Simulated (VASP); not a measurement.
Here is the system:

```xyz
2
Lattice="1.5898 -2.7536 0.0000 1.5898 2.7536 0.0000 0.0000 0.0000 5.1253" Properties=species:S:1:pos:R:3 pbc="T T T"
Zr     1.5898     0.9179     1.2813
Zr     1.5898    -0.9179     3.8440
```

All values below come from PBEsol GGA, VASP's PBE PAW potentials (set 64) (plane waves; VASP 6.6.1). Run with 480 eV cut-off, 18×18×10 Γ-centred mesh, first-order Methfessel-Paxton smearing of 0.10 eV, potentials Zr_sv.

Each row applies one change to this cell, which was relaxed at other settings and keeps the small stress of the first row; at a fixed cut-off the stress holds a Pulay part, so it need not integrate to ΔE exactly. Stress is in GPa, positive when the cell is compressed.

| change | ΔE (meV/atom) | σxx | σyy | σzz | largest shear component, with its sign (GPa) | largest force (eV/Å) |
|---|---|---|---|---|---|---|
| none | 0.0 | 0.34 | 0.34 | -0.11 | 0.00 | 0.000 |
| atom 2 (Zr) moved by 0.020 Å along x | 0.1 | 0.34 | 0.34 | -0.11 | -0.09 | 0.014 |
| atom 2 (Zr) moved by -0.020 Å along x | 0.1 | 0.34 | 0.34 | -0.11 | 0.09 | 0.014 |
| atom 2 (Zr) moved by 0.040 Å along x | 0.3 | 0.34 | 0.31 | -0.12 | -0.19 | 0.028 |
| atom 2 (Zr) moved by -0.040 Å along x | 0.3 | 0.34 | 0.31 | -0.12 | 0.19 | 0.028 |
| atom 2 (Zr) moved by 0.070 Å along x | 0.8 | 0.32 | 0.25 | -0.13 | -0.34 | 0.051 |
| atom 2 (Zr) moved by -0.070 Å along x | 0.8 | 0.32 | 0.25 | -0.13 | 0.34 | 0.051 |
| atom 2 (Zr) moved by 0.100 Å along x | 1.7 | 0.30 | 0.17 | -0.13 | -0.51 | 0.074 |
| atom 2 (Zr) moved by -0.100 Å along x | 1.7 | 0.30 | 0.17 | -0.13 | 0.51 | 0.074 |
| atom 2 (Zr) moved by 0.140 Å along x | 3.5 | 0.24 | 0.03 | -0.12 | -0.76 | 0.105 |
| atom 2 (Zr) moved by -0.140 Å along x | 3.5 | 0.24 | 0.03 | -0.12 | 0.76 | 0.105 |
| atom 2 (Zr) moved by 0.180 Å along x | 5.9 | 0.16 | -0.14 | -0.10 | -1.02 | 0.133 |
| atom 2 (Zr) moved by -0.180 Å along x | 5.9 | 0.16 | -0.14 | -0.10 | 1.02 | 0.133 |

Failed runs are left out, and for metals the shear rows, which the mesh's noise covers.

The compound is Zr in the hcp structure.
